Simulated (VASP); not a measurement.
```xyz
2
Lattice="1.3539 -2.3451 0.0000 1.3539 2.3451 0.0000 0.0000 0.0000 4.2854" Properties=species:S:1:pos:R:3 pbc="T T T"
Os     1.3539     0.7817     1.0713
Os     1.3539    -0.7817     3.2140
```

These are PBEsol GGA, VASP's PBE PAW potentials (set 64) (plane waves; VASP 6.6.1) values and carry that method's errors. Numerical set-up: 500 eV cut-off, 15×15×9 Γ-centred mesh, first-order Methfessel-Paxton smearing of 0.10 eV, potentials Os.

### Question
The starting cell is already compressed, with a pressure of about 10 GPa. The ions, cell shape and volume at an external pressure of 20.0 GPa are relaxed. Which structure does the run end with?

### Answer

```xyz
2
Lattice="1.3451 -2.3298 0.0000 1.3451 2.3298 0.0000 0.0000 0.0000 4.2598" Properties=species:S:1:pos:R:3 pbc="T T T"
Os     1.3451     0.7766     1.0650
Os     1.3451    -0.7766     3.1949
```
Space group P6_3/mmc (194), at a tolerance of 0.03 Å.

### Question
How do energy and volume change from the first to the last step?

### Answer
The energy (σ→0) changes by +23.9 meV/atom and the volume by -1.9 %, in 7 ionic steps.

The crystal is elemental Os in the hcp structure. This run relaxes it under an external pressure of 20 GPa. Symmetry was kept, so distortions that lower it aren't found.
